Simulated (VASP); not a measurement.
VASP ran on this input.

KPOINTS:
```
Automatic mesh
0
Gamma
9 9 9
0 0 0
```

**INCAR**
```
LWAVE  =  .FALSE.
NELM  =  100   ! most electronic steps
ISMEAR  =  0   ! Gaussian
LORBIT  =  10
SYSTEM  =  FeO
ALGO  =  Normal   ! blocked Davidson
IBRION  =  2
PREC  =  Accurate
LCHARG  =  .FALSE.
EDIFFG  =  -0.01   ! ionic stop
LASPH  =  .TRUE.   ! aspherical one-centre terms
LMAXMIX  =  4   ! l cut-off of mixed one-centre charges
MAGMOM  =  4.0 -4.0 0.0 0.0
NSW  =  60
ISIF  =  3   ! ions, shape and volume
EDIFF  =  1E-6   ! SCF stop (eV)
ENCUT  =  520   ! plane-wave cut-off (eV)
SIGMA  =  0.05
ISPIN  =  2
LREAL  =  .FALSE.
```

POSCAR:
```
FeO
1.0
  4.3300000000   2.1650000000   2.1650000000
  2.1650000000   4.3300000000   2.1650000000
  2.1650000000   2.1650000000   4.3300000000
Fe O
2 2
direct
  0.0000000000   0.0000000000   0.0000000000
  0.5000000000   0.5000000000   0.5000000000
  0.2500000000   0.2500000000   0.2500000000
  0.7500000000   0.7500000000   0.7500000000
```

POTCAR, in this order: Fe O (LDA.64 set). Program: vasp_std.

Write an equivalent input for the unnamed code.

One equivalent input (not run):
Unnamed-code input:
```yaml
crystal:
  lattice:
    - [4.3300000, 2.1650000, 2.1650000]
    - [2.1650000, 4.3300000, 2.1650000]
    - [2.1650000, 2.1650000, 4.3300000]
  atoms:
    - { symbol: Fe, position: [0.0000000, 0.0000000, 0.0000000], spin: 4 }
    - { symbol: Fe, position: [0.5000000, 0.5000000, 0.5000000], spin: -4 }
    - { symbol: O, position: [0.2500000, 0.2500000, 0.2500000] }
    - { symbol: O, position: [0.7500000, 0.7500000, 0.7500000] }
kpoints:
  mp_grid: { grid: [9, 9, 9] }
hamiltonian:
  xc: lda
  pseudopotentials: { kind: paw }
magnetization: { spin_polarized: true }
scf:
  occupations: { method: gaussian, width: 0.05 }
  max_iter: 100
relax:
  max_steps: 60
  f_tol: 0.01
  cell: {}
output: { forces: true, stress: true, eigenvalues: true }
```
The two are equivalent in intent, not identical: each code has its own PAW files, so the cut-off isn't converted (ENCUT is set for VASP's; basis.ecutwfc is left out, and the unnamed code then takes the one that its files recommend); the unnamed code stops its SCF on the density residual and VASP on the energy change (EDIFF); the unnamed code's lda is the Perdew-Wang form, while the LDA potentials of VASP carry Perdew-Zunger's.

The compound is FeO in the rock salt, AFM-II order structure. This run relaxes it. Symmetry was kept, so distortions that lower it aren't found.
